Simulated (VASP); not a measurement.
An input for Quantum ESPRESSO's pw.x (written as the equivalent of a VASP run, and not itself run):

```
&CONTROL
  calculation = 'scf'
  pseudo_dir = './pseudo'
  outdir = './out'
  tprnfor = .true.
  tstress = .false.
/
&SYSTEM
  ibrav = 0
  nat = 3
  ntyp = 2
  ecutwfc = 58
  occupations = 'smearing'
  smearing = 'gaussian'
  degauss = 0.000735
  input_dft = 'hse'
  nqx1 = 7
  nqx2 = 7
  nqx3 = 4
  screening_parameter = 0.1058
/
&ELECTRONS
  conv_thr = 7.3e-08
  electron_maxstep = 100
/
ATOMIC_SPECIES
  Hf 178.490 Hf.upf
  S 32.060 S.upf
CELL_PARAMETERS angstrom
     3.6662300    0.0000000    0.0000000
    -1.8331150    3.1750480    0.0000000
     0.0000000    0.0000000    6.0997660
ATOMIC_POSITIONS crystal
  Hf   0.0000000  0.0000000  0.0000000
  S    0.6666670  0.3333330  0.7639500
  S    0.3333330  0.6666670  0.2360500
K_POINTS automatic
  7 7 4 0 0 0
```

Q: Translate this input to VASP (INCAR, KPOINTS, POSCAR, choice of POTCAR).

A: Several could match; the one computed here: 
### INCAR
```
SYSTEM = HfS2
PREC = Accurate; ENCUT = 300; LREAL = .FALSE.
LASPH = .TRUE.; ISYM = 3
EDIFF = 1E-6; NELM = 100; ALGO = Normal
LMAXMIX = 6
ISMEAR = 0; SIGMA = 0.01
GGA = PE; LHFCALC = .TRUE.; AEXX = 0.25
HFSCREEN = 0.2; PRECFOCK = Fast
ISIF = 2
LWAVE = .FALSE.; LCHARG = .FALSE.
```

### KPOINTS
```
Automatic
0
gamma
7 7 4
0 0 0
```

### POSCAR
```
HfS2
1
    3.6662300000     0.0000000000     0.0000000000
   -1.8331150000     3.1750480000     0.0000000000
    0.0000000000     0.0000000000     6.0997660000
Hf S
1 2
Direct
  0.0000000000   0.0000000000   0.0000000000
  0.6666670000   0.3333330000   0.7639500000
  0.3333330000   0.6666670000   0.2360500000
```

POTCAR, in this order: Hf_pv S (PBE.64 set). Program: vasp_std.

What does not carry over: the potentials are each code's own (VASP's PAW set, PseudoDojo norm-conserving files in pw.x), so ENCUT and ecutwfc are chosen apart and not converted; conv_thr bounds pw.x's estimated SCF error, while EDIFF bounds the energy change between steps.

The structure comes from a computed database's HfS2 entry; how it stands against other phases isn't given here. The cell was not relaxed at this level.
